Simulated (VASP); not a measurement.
Data:

```xyz
64
Lattice="10.9371 0.0000 0.0000 0.0000 10.9371 0.0000 0.0000 0.0000 10.9371" Properties=species:S:1:pos:R:3 pbc="T T T"
Si     5.4685     0.0000     0.0000
Si     6.8357     1.3671     1.3671
Si     8.2028     2.7343     0.0000
Si     9.5699     4.1014     1.3671
Si     8.2028     0.0000     2.7343
Si     9.5699     1.3671     4.1014
Si     0.0000     0.0000     0.0000
Si     1.3671     1.3671     1.3671
Si     2.7343     2.7343     0.0000
Si     4.1014     4.1014     1.3671
Si     5.4685     5.4685     0.0000
Si     6.8357     6.8357     1.3671
Si     8.2028     8.2028     0.0000
Si     9.5699     9.5699     1.3671
Si     2.7343     0.0000     2.7343
Si     4.1014     1.3671     4.1014
Si     5.4685     2.7343     2.7343
Si     6.8404     4.1485     4.1414
Si     8.2028     5.4685     2.7343
Si     9.5699     6.8357     4.1014
Si     5.4685     0.0000     5.4685
Si     6.8357     1.3671     6.8357
Si     8.2028     2.7343     5.4685
Si     9.5699     4.1014     6.8357
Si     8.2028     0.0000     8.2028
Si     9.5699     1.3671     9.5699
Si     0.0000     5.4685     0.0000
Si     1.3671     6.8357     1.3671
Si     2.7343     8.2028     0.0000
Si     4.1014     9.5699     1.3671
Si     0.0000     2.7343     2.7343
Si     1.3671     4.1014     4.1014
Si     2.7343     5.4685     2.7343
Si     4.1121     6.8549     4.1055
Si     5.4685     8.2028     2.7343
Si     6.8357     9.5699     4.1014
Si     0.0000     0.0000     5.4685
Si     1.3671     1.3671     6.8357
Si     2.7343     2.7343     5.4685
Si     4.1136     4.1486     6.8524
Si     6.8117     6.7944     6.8532
Si     8.2028     8.2028     5.4685
Si     9.5699     9.5699     6.8357
Si     2.7343     0.0000     8.2028
Si     4.1014     1.3671     9.5699
Si     5.4685     2.7343     8.2028
Si     6.8357     4.1014     9.5699
Si     8.2028     5.4685     8.2028
Si     9.5699     6.8357     9.5699
Si     0.0000     8.2028     2.7343
Si     1.3671     9.5699     4.1014
Si     0.0000     5.4685     5.4685
Si     1.3671     6.8357     6.8357
Si     2.7343     8.2028     5.4685
Si     4.1014     9.5699     6.8357
Si     0.0000     2.7343     8.2028
Si     1.3671     4.1014     9.5699
Si     2.7343     5.4685     8.2028
Si     4.1014     6.8357     9.5699
Si     5.4685     8.2028     8.2028
Si     6.8357     9.5699     9.5699
Si     0.0000     8.2028     8.2028
Si     1.3671     9.5699     9.5699
Fe     5.4632     5.4408     5.5074
```
Cell charge +2.
Starting moments: 3.0 μB on Fe, zero on every Si (the list leaves out Fe; μB, in the order of the record's atoms Si Si Si Si Si Si Si Si Si Si Si Si Si Si Si Si Si Si Si Si Si Si Si Si Si Si Si Si Si Si Si Si Si Si Si Si Si Si Si Si Si Si Si Si Si Si Si Si Si Si Si Si Si Si Si Si Si Si Si Si): 0.0 0.0 0.0 0.0 0.0 0.0 0.0 0.0 0.0 0.0 0.0 0.0 0.0 0.0 0.0 0.0 0.0 0.0 0.0 0.0 0.0 0.0 0.0 0.0 0.0 0.0 0.0 0.0 0.0 0.0 0.0 0.0 0.0 0.0 0.0 0.0 0.0 0.0 0.0 0.0 0.0 0.0 0.0 0.0 0.0 0.0 0.0 0.0 0.0 0.0 0.0 0.0 0.0 0.0 0.0 0.0 0.0 0.0 0.0 0.0.

All values below come from PBE GGA, VASP's PBE PAW potentials (set 64) (plane waves; VASP 6.6.1). Run with PREC = Normal, LREAL = Auto, ISYM = 0, NELECT = 258.0, EDIFF = 1E-5, 400 eV cut-off, 1×1×1 Γ-centred mesh, Gaussian smearing of 0.050 eV, potentials Si Fe.

The cell is charged, with a uniform compensating background. The supercell is sampled at Γ alone, which is coarse: total energies, pressure and levels can be off, energies of defects by several tenths of an eV.

Task: The ions are relaxed. Give the cell that the relaxation ends in.

Result: 
```xyz
64
Lattice="10.9371 0.0000 0.0000 0.0000 10.9371 0.0000 0.0000 0.0000 10.9371" Properties=species:S:1:pos:R:3 pbc="T T T"
Si     5.4672     0.0007    10.9370
Si     6.8355     1.3710     1.3733
Si     8.2009     2.7309     0.0041
Si     9.5701     4.1006     1.3729
Si     8.2000     0.0010     2.7357
Si     9.5688     1.3750     4.1016
Si    10.9340    10.9355    10.9359
Si     1.3710     1.3662     1.3690
Si     2.7322     2.7337     0.0025
Si     4.1032     4.1028     1.3710
Si     5.4617     5.4652    10.9357
Si     6.8428     6.8376     1.3676
Si     8.2011     8.2035    10.9367
Si     9.5725     9.5729     1.3700
Si     2.7353     0.0012     2.7376
Si     4.1063     1.3747     4.1032
Si     5.4683     2.7520     2.7501
Si     6.7830     4.1619     4.1615
Si     8.1886     5.4695     2.7473
Si     9.5725     6.8412     4.1010
Si     5.4624    10.9348     5.4667
Si     6.8415     1.3679     6.8388
Si     8.1865     2.7480     5.4722
Si     9.5744     4.1021     6.8415
Si     8.2011    10.9350     8.2033
Si     9.5728     1.3694     9.5710
Si    10.9336     5.4692     0.0028
Si     1.3713     6.8370     1.3717
Si     2.7306     8.2043     0.0039
Si     4.1031     9.5702     1.3735
Si    10.9367     2.7331     2.7338
Si     1.3723     4.1030     4.0996
Si     2.7474     5.4709     2.7495
Si     4.1565     6.7878     4.1558
Si     5.4716     8.1879     2.7463
Si     6.8425     9.5697     4.1035
Si    10.9322    10.9358     5.4673
Si     1.3708     1.3687     6.8350
Si     2.7455     2.7505     5.4698
Si     4.1504     4.1538     6.7935
Si     6.7755     6.7713     6.7796
Si     8.1855     8.1860     5.4696
Si     9.5673     9.5671     6.8367
Si     2.7329     0.0017     8.2019
Si     4.1011     1.3735     9.5694
Si     5.4705     2.7468     8.1904
Si     6.8442     4.1013     9.5737
Si     8.1909     5.4671     8.1941
Si     9.5712     6.8394     9.5696
Si    10.9369     8.2036     2.7343
Si     1.3736     9.5704     4.1026
Si    10.9316     5.4651     5.4655
Si     1.3679     6.8388     6.8399
Si     2.7445     8.1876     5.4720
Si     4.1049     9.5711     6.8403
Si     0.0010     2.7320     8.2030
Si     1.3701     4.1005     9.5740
Si     2.7408     5.4706     8.1953
Si     4.1020     6.8426     9.5740
Si     5.4659     8.1882     8.1910
Si     6.8372     9.5690     9.5687
Si    10.9340     8.2040     8.2027
Si     1.3712     9.5729     9.5705
Fe     5.4571     5.4640     5.4712
```
Cell charge +2. The cell ends with 1.66 μB (not a whole number, as the smearing partly fills levels near the Fermi level), on the first 30 sites 0.00 0.01 0.01 0.01 0.01 0.01 0.01 0.01 0.01 0.01 0.02 0.02 0.01 0.01 0.01 0.01 0.01 -0.01 0.01 0.01 0.02 0.01 0.01 0.01 0.01 0.01 0.00 0.01 0.01 0.01 μB.

The cell is a supercell with a defect, built from Si (diamond): Fe_Si, charge +2.
